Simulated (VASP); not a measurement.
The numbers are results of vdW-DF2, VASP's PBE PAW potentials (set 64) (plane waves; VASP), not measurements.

VASP ran on this input.

**POSCAR**
```
SrVO3
3.9627530
  1.0000001191   0.0000000000   0.0000000000
  0.0000000000   1.0000001191   0.0000000000
  0.0000000000   0.0000000000   1.0000001191
Sr V O
1 1 3
Direct
  0.0000000000   0.0000000000   0.0000000000
  0.5000000000   0.5000000000   0.5000000000
  0.5000000000   0.0000000000   0.5000000000
  0.0000000000   0.5000000000   0.5000000000
  0.5000000000   0.5000000000   0.0000000000
```

INCAR:
```
AGGAC = 0.0
ALGO = Normal
EDIFF = 1E-7
ENCUT = 520
GGA = ML
ISIF = 2
ISMEAR = 1
LASPH = .TRUE.
LCHARG = .FALSE.
LMAXMIX = 4
LREAL = .FALSE.
LUSE_VDW = .TRUE.
LWAVE = .FALSE.
NELM = 100
PREC = Accurate
SIGMA = 0.1
SYSTEM = SrVO3
ZAB_VDW = -1.8867
```

**KPOINTS**
```
Regular mesh
0
G
 8 8 8
```

POTCAR, in this order: Sr_sv V_sv O (PBE.64 set). Program: vasp_std.

What VASP printed:

### OSZICAR
```
       N       E                     dE             d eps       ncg     rms          rms(c)
DAV:   1     0.449954014838E+03    0.44995E+03   -0.24062E+04  1680   0.176E+03
DAV:   2    -0.155972190342E+02   -0.46555E+03   -0.46105E+03  2192   0.476E+02
DAV:   3    -0.409643633880E+02   -0.25367E+02   -0.25268E+02  1744   0.123E+02
DAV:   4    -0.418161181201E+02   -0.85175E+00   -0.85144E+00  2984   0.189E+01
DAV:   5    -0.418230387754E+02   -0.69207E-02   -0.69183E-02  2016   0.148E+00    0.325E+01
DAV:   6    -0.322029923243E+02    0.96200E+01   -0.13721E+02  2120   0.753E+01    0.244E+01
DAV:   7    -0.305723173416E+02    0.16307E+01   -0.69641E+01  1968   0.698E+01    0.169E+01
DAV:   8    -0.294350990975E+02    0.11372E+01   -0.34784E+00  1744   0.148E+01    0.914E+00
DAV:   9    -0.290414229907E+02    0.39368E+00   -0.46603E+00  1976   0.157E+01    0.395E+00
DAV:  10    -0.289943551477E+02    0.47068E-01   -0.19499E+00  1936   0.110E+01    0.267E+00
DAV:  11    -0.289303023611E+02    0.64053E-01   -0.25257E-01  1888   0.402E+00    0.341E-01
DAV:  12    -0.289316809427E+02   -0.13786E-02   -0.34444E-02  2176   0.107E+00    0.296E-01
DAV:  13    -0.289307512317E+02    0.92971E-03   -0.68840E-03  1984   0.628E-01    0.151E-01
DAV:  14    -0.289307230940E+02    0.28138E-04   -0.36090E-04  1976   0.166E-01    0.500E-02
DAV:  15    -0.289307204885E+02    0.26054E-05   -0.52422E-05  2232   0.564E-02    0.195E-02
DAV:  16    -0.289307190970E+02    0.13916E-05   -0.66109E-06  2128   0.162E-02    0.856E-03
DAV:  17    -0.289307181582E+02    0.93881E-06   -0.33063E-06  2152   0.106E-02    0.243E-03
DAV:  18    -0.289307181193E+02    0.38828E-07   -0.17003E-07  1056   0.305E-03
   1 F= -.28930718E+02 E0= -.28929839E+02  d E =-.263703E-02
```

**OUTCAR**
```
------------------------ aborting loop because EDIFF is reached ----------------------------------------
  FORCE on cell =-STRESS in cart. coord.  units (eV):
  Direction    XX          YY          ZZ          XY          YZ          ZX
  --------------------------------------------------------------------------------------
  Total       -1.7826733     -1.7826733     -1.7826733      0.0000000      0.0000000     -0.0000000
  in kB      -45.8977269    -45.8977269    -45.8977269      0.0000000      0.0000000     -0.0000000
  external PRESSURE =     -45.8977269 kB  Pullay stress =       0.0000000 kB
  volume of cell :       62.23
      direct lattice vectors                 reciprocal lattice vectors
     3.962753472  0.000000000  0.000000000     0.252349788  0.000000000  0.000000000
     0.000000000  3.962753472  0.000000000     0.000000000  0.252349788  0.000000000
     0.000000000  0.000000000  3.962753472     0.000000000  0.000000000  0.252349788
 POSITION                                       TOTAL-FORCE (eV/Angst)
 -----------------------------------------------------------------------------------
      0.00000      0.00000      0.00000         0.000000      0.000000      0.000000
      1.98138      1.98138      1.98138         0.000000      0.000000      0.000000
      1.98138      0.00000      1.98138         0.000000      0.000000      0.000000
      0.00000      1.98138      1.98138         0.000000      0.000000      0.000000
      1.98138      1.98138      0.00000         0.000000      0.000000      0.000000
 -----------------------------------------------------------------------------------
    total drift:                                0.000000      0.000000     -0.000000
  FREE ENERGIE OF THE ION-ELECTRON SYSTEM (eV)
  ---------------------------------------------------
  free  energy   TOTEN  =       -28.9307181193 eV

  energy  without entropy=      -28.9280810891  energy(sigma->0) =      -28.92983911
```
(Selected blocks of OUTCAR.)

### OUTCAR
```
 val. band max:        5.2608860201   @ k =   0.2500   0.2500   0.0000

 cond. band min:       5.3128382361   @ k =   0.2500   0.0000   0.0000


 Fermi energy:         5.2973725779

 k-point     1 :       0.0000    0.0000    0.0000
  band No.  band energies     occupation
      1     -60.8387      2.00000
      2     -34.5911      2.00000
      3     -34.5911      2.00000
      4     -34.5911      2.00000
      5     -29.5980      2.00000
      6     -13.8164      2.00000
      7     -12.7698      2.00000
      8     -12.7698      2.00000
      9     -11.4770      2.00000
     10     -11.4770      2.00000
     11     -11.4770      2.00000
     12       0.5080      2.00000
     13       0.5080      2.00000
     14       0.5080      2.00000
     15       2.3681      2.00000
     16       2.3681      2.00000
     17       2.3681      2.00000
     18       3.0134      2.00000
     19       3.0134      2.00000
     20       3.0134      2.00000
     21       4.4046      2.00000
     22       4.4046      2.00000
     23       4.4046      2.00000
     24       6.2194     -0.00000

 k-point     2 :       0.1250    0.0000    0.0000
  band No.  band energies     occupation
      1     -60.8386      2.00000
      2     -34.5942      2.00000
      3     -34.5909      2.00000
      4     -34.5909      2.00000
      5     -29.5953      2.00000
      6     -13.8220      2.00000
      7     -12.8066      2.00000
      8     -12.7645      2.00000
      9     -11.4711      2.00000
     10     -11.4711      2.00000
     11     -11.3749      2.00000
     12       0.3163      2.00000
     13       0.5082      2.00000
     14       0.5082      2.00000
     15       2.1588      2.00000
     16       2.1588      2.00000
     17       2.2488      2.00000
     18       2.5791      2.00000
     19       2.9058      2.00000
     20       2.9058      2.00000
     21       4.4169      2.00000
     22       4.7266      2.00000
     23       4.7266      2.00000
     24       6.2206     -0.00000
...
```

The compound is SrVO3 in the cubic perovskite structure. This cell is one point of a volume scan, at 1.03 of the reference volume. The run is not spin-polarised, so no magnetic state was tried. The electron count is odd and the run is not spin-polarised, which forces a metal.
